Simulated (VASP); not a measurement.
The input files of a VASP run:

File KPOINTS:
```
Automatic mesh
0
Gamma
5 5 5
0 0 0
```

### INCAR
```
SYSTEM = CaF2
PREC = Accurate
ENCUT = 520
EDIFF = 1E-6
NELM = 100
ALGO = Normal
LREAL = .FALSE.
LASPH = .TRUE.
ISMEAR = 0
SIGMA = 0.05
GGA = PE
LWAVE = .FALSE.
LCHARG = .FALSE.
ISIF = 2
IBRION = 2
NSW = 40
EDIFFG = -0.01
```

### POSCAR
```
CaF2
1
    0.0000000000     2.7300000000     2.7300000000
    2.7300000000     0.0000000000     2.7300000000
    2.7300000000     2.7300000000     0.0000000000
Ca F
1 2
Selective dynamics
Direct
 -0.0128205128   0.0128205128   0.0311355311 F F F
  0.2500000000   0.2500000000   0.2500000000 F F F
  0.7500000000   0.7500000000   0.7500000000 F F F
```

POTCAR, in this order: Ca_sv F (PBE.64 set). Program: vasp_std.

The resulting files:

### standard output
```
 POSCAR found type information on POSCAR CaF
 POSCAR found :  2 types and       3 ions
 Reading from existing POTCAR
 Reading from existing POTCAR
 LDA part: xc-table for (Slater+PW92), standard interpolation
 POSCAR, INCAR and KPOINTS ok, starting setup
 WAVECAR not read
 entering main loop
       N       E                     dE             d eps       ncg     rms          rms(c)
DAV:   1     0.217492815743E+03    0.21749E+03   -0.13616E+04  1248   0.152E+03
DAV:   2    -0.913387420010E+01   -0.22663E+03   -0.22223E+03  1576   0.396E+02
DAV:   3    -0.181749258769E+02   -0.90411E+01   -0.90340E+01  1456   0.883E+01
DAV:   4    -0.186002415571E+02   -0.42532E+00   -0.42520E+00  2088   0.140E+01
DAV:   5    -0.186034385376E+02   -0.31970E-02   -0.31970E-02  1456   0.141E+00    0.803E+00
DAV:   6    -0.172604234044E+02    0.13430E+01   -0.72548E+00  1304   0.192E+01    0.309E+00
DAV:   7    -0.172648547128E+02   -0.44313E-02   -0.19216E-01  1688   0.398E+00    0.166E+00
DAV:   8    -0.172832587464E+02   -0.18404E-01   -0.35292E-02  1592   0.232E+00    0.198E-01
DAV:   9    -0.172874914242E+02   -0.42327E-02   -0.82249E-03  1624   0.730E-01    0.134E-01
DAV:  10    -0.172883727009E+02   -0.88128E-03   -0.13136E-03  1456   0.277E-01    0.371E-02
DAV:  11    -0.172883897676E+02   -0.17067E-04   -0.11918E-04  1776   0.104E-01    0.158E-02
DAV:  12    -0.172883968287E+02   -0.70611E-05   -0.21755E-05  1432   0.472E-02    0.298E-03
DAV:  13    -0.172883971869E+02   -0.35816E-06   -0.33371E-06  1712   0.154E-02
   1 F= -.17288397E+02 E0= -.17288397E+02  d E =-.172884E+02
 curvature:   0.00 expect dE= 0.000E+00 dE for cont linesearch  0.000E+00
 trial: gam= 0.00000 g(F)=  0.000E+00 g(S)=  0.000E+00 ort = 0.000E+00 (trialstep = 0.100E+01)
 search vector abs. value=  0.100E-09
 reached required accuracy - stopping structural energy minimisation
```

File OUTCAR:
```
------------------------ aborting loop because EDIFF is reached ----------------------------------------
  FORCE on cell =-STRESS in cart. coord.  units (eV):
  Direction    XX          YY          ZZ          XY          YZ          ZX
  --------------------------------------------------------------------------------------
  Total        0.7854332      0.8588799      0.8759393      0.1223753      0.0000000      0.0000000
  in kB       30.9244432     33.8162217     34.4878945      4.8182175      0.0000000      0.0000000
  external PRESSURE =      33.0761865 kB  Pullay stress =       0.0000000 kB
  volume of cell :       40.69
      direct lattice vectors                 reciprocal lattice vectors
     0.000000000  2.730000000  2.730000000    -0.183150183  0.183150183  0.183150183
     2.730000000  0.000000000  2.730000000     0.183150183 -0.183150183  0.183150183
     2.730000000  2.730000000  0.000000000     0.183150183  0.183150183 -0.183150183
 POSITION                                       TOTAL-FORCE (eV/Angst)
 -----------------------------------------------------------------------------------
      0.12000      2.78000      2.73000        -0.566392     -0.250016      0.000000
      1.36500      1.36500      1.36500         0.283196      0.125008      0.062722
      4.09500      4.09500      4.09500         0.283196      0.125008     -0.062722
 -----------------------------------------------------------------------------------
    total drift:                                0.000210      0.000043     -0.000000
  FREE ENERGIE OF THE ION-ELECTRON SYSTEM (eV)
  ---------------------------------------------------
  free  energy   TOTEN  =       -17.2883971869 eV

  energy  without entropy=      -17.2883971869  energy(sigma->0) =      -17.28839719

 reached required accuracy - stopping structural energy minimisation
```
(Selected blocks of OUTCAR.)

Task: The run ends quietly. Is anything wrong with it?

Result: The cause: selective dynamics freezes every atom. The run ends without an error. Against the sound run, the energy per atom (σ→0) rises by 0.013 eV/atom; the pressure rises by 0.74 GPa; the largest force goes up by 0.610 eV/Å; the band gap falls by 0.02 eV. To mend it, correct POSCAR.
POSCAR:
```
CaF2
1
    0.0000000000     2.7300000000     2.7300000000
    2.7300000000     0.0000000000     2.7300000000
    2.7300000000     2.7300000000     0.0000000000
Ca F
1 2
Direct
 -0.0128205128   0.0128205128   0.0311355311
  0.2500000000   0.2500000000   0.2500000000
  0.7500000000   0.7500000000   0.7500000000
```
The mended run (PBE GGA, plane waves, VASP's PBE PAW potentials (set 64)) converges, and its OSZICAR ends with
```
   6 F= -.17328053E+02 E0= -.17328053E+02  d E =-.558952E-03
```

The compound is CaF2 in the fluorite structure. The cell was not relaxed at this level, atoms are displaced from their ideal sites.
